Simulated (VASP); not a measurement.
Method: PBEsol GGA, VASP's PBE PAW potentials (set 64) (plane waves; VASP 6.6.1).

A VASP calculation is set up with these files.

### INCAR
```
ALGO  =  Normal
EDIFF  =  1E-7
ENCUT  =  400
GGA  =  PS
ISIF  =  2
ISMEAR  =  -5
LASPH  =  .TRUE.
LCHARG  =  .TRUE.
LEFG  =  .TRUE.
LMAXMIX  =  4
LORBIT  =  11
LREAL  =  .FALSE.
LWAVE  =  .FALSE.
NEDOS  =  601
NELM  =  100
PREC  =  Accurate
SYSTEM  =  Ca(MgBi)2
```

POSCAR:
```
Ca(MgBi)2
1
    4.7383114627     0.0000000000     0.0000000000
   -2.3691557313     4.1034979096    -0.0000000000
    0.0000000000    -0.0000000000     7.5823588492
Ca Mg Bi
1 2 2
Direct
  0.0000000000   0.0000000000   0.0000000000
  0.6666670000   0.3333330000   0.3708175911
  0.3333330000   0.6666670000   0.6291824089
  0.3333330000   0.6666670000   0.2373830590
  0.6666670000   0.3333330000   0.7626169410
```

### KPOINTS
```
Regular mesh
0
Gamma
6 6 4
```

POTCAR, in this order: Ca_sv Mg Bi_d (PBE.64 set). Program: vasp_std.

Unless said otherwise, spin-orbit coupling is left out, though it shifts the bands of the heavy elements here.

Q: What does the run give for the energy per atom (σ→0), band gap (on the k-mesh)?

A: 
```json
{
  "energy per atom (σ→0)": "-3.411 eV/atom",
  "band gap (on the k-mesh)": "0.49 eV"
}
```

File OSZICAR:
```
...
DAV:   8    -0.170530783002E+02    0.23133E-02   -0.46859E-02  1578   0.159E+00    0.185E-01
DAV:   9    -0.170533534877E+02   -0.27519E-03   -0.58360E-03  2012   0.462E-01    0.827E-02
DAV:  10    -0.170533904241E+02   -0.36936E-04   -0.75333E-04  1648   0.134E-01    0.221E-02
DAV:  11    -0.170533846626E+02    0.57615E-05   -0.53091E-05  1678   0.481E-02    0.975E-03
DAV:  12    -0.170533860148E+02   -0.13522E-05   -0.90868E-06  1688   0.162E-02    0.232E-03
DAV:  13    -0.170533861564E+02   -0.14156E-06   -0.76261E-07  1532   0.653E-03    0.115E-03
DAV:  14    -0.170533861180E+02    0.38396E-07   -0.12011E-07  1096   0.279E-03
   1 F= -.17053386E+02 E0= -.17053386E+02  d E =0.000000E+00
```

The structure comes from a computed database's Bi2CaMg2 entry (P-3m1); how it stands against other phases isn't given here. It was relaxed first.
